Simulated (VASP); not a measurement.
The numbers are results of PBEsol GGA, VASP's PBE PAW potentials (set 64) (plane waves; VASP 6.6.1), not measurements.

VASP input:

### INCAR
```
! general
SYSTEM  = FeRuO3
PREC    = Accurate
ENCUT   = 400   ! plane-wave cut-off (eV)
LREAL   = .False.   ! projection in real space or not
LASPH   = .True.

! electronic loop
EDIFF   = 1E-6
NELM    = 100   ! most electronic steps
ALGO    = Normal   ! blocked Davidson
LMAXMIX = 4   ! l cut-off of mixed one-centre charges

! smearing
ISMEAR  = 0   ! Gaussian
SIGMA   = 0.2

! functional
GGA     = PS   ! PBEsol

! spin
ISPIN   = 2   ! spin-polarised
MAGMOM  = 4.0 4*0.0

! ions
ISIF    = 2   ! forces and stress, cell fixed

! output
LWAVE   = .False.
LCHARG  = .False.
LORBIT  = 11   ! lm-projected
```

### KPOINTS
```
Regular mesh
0
gamma
 5 5 5
```

File POSCAR:
```
FeRuO3
3.6394680
  1.0000000000   0.0000000000   0.0000000000
  0.0000000000   1.0000000000   0.0000000000
  0.0000000000   0.0000000000   1.0000000000
Fe Ru O
1 1 3
direct
  0.0056680000  -0.0049900000   0.0022250000
  0.4880820000   0.4985790000   0.5007560000
  0.0048610000   0.4893080000   0.5063750000
  0.4898310000   0.5069480000   0.0005770000
  0.5115580000   0.0101550000   0.4900660000
```

POTCAR, in this order: Fe Ru_pv O (PBE.64 set). Program: vasp_std.

At this cut-off the stress carries a Pulay error, which pulls relaxed volumes low. Only Fe was given a starting moment, the same in every cell, and Ru ended with a small moment opposite to it. Other spin orders were not tried in this run.

**Question.** Estimate the energy per atom (σ→0), cell moment, pressure, largest force, band gap (on the k-mesh).

**Answer.** 
```
Quantity                                                    Result
------------------------  ----------------------------------------
energy per atom (σ→0)                               -7.127 eV/atom
cell moment                                                2.62 μB
band gap (on the k-mesh)  none (metal, semimetal or under 0.01 eV)
pressure                                                 32.33 GPa
largest force                                           3.310 eV/Å
```

File OSZICAR:
```
...
DAV:  18    -0.356816890727E+02   -0.17581E-02   -0.29391E-03  8204   0.453E-01    0.393E-01
DAV:  19    -0.356817517654E+02   -0.62693E-04   -0.26423E-04  8170   0.163E-01    0.242E-01
DAV:  20    -0.356817503836E+02    0.13817E-05   -0.38727E-04  9008   0.190E-01    0.954E-02
DAV:  21    -0.356817952070E+02   -0.44823E-04   -0.88466E-05  7918   0.604E-02    0.444E-02
DAV:  22    -0.356818030276E+02   -0.78206E-05   -0.17918E-05  8058   0.393E-02    0.560E-02
DAV:  23    -0.356818094013E+02   -0.63738E-05   -0.89767E-06  6532   0.243E-02    0.389E-02
DAV:  24    -0.356818086009E+02    0.80041E-06   -0.53690E-06  4352   0.153E-02
   1 F= -.35681809E+02 E0= -.35635981E+02  d E =-.916554E-01  mag=     2.6213
```

The structure was generated: FeRuO3 was put into an ordered model structure, which need not be its known phase. The cell was not relaxed at this level, atoms are displaced from their ideal sites. The k-mesh is coarse (spacing up to 0.35 per Å, 2π included), so the numbers may not be converged in it.
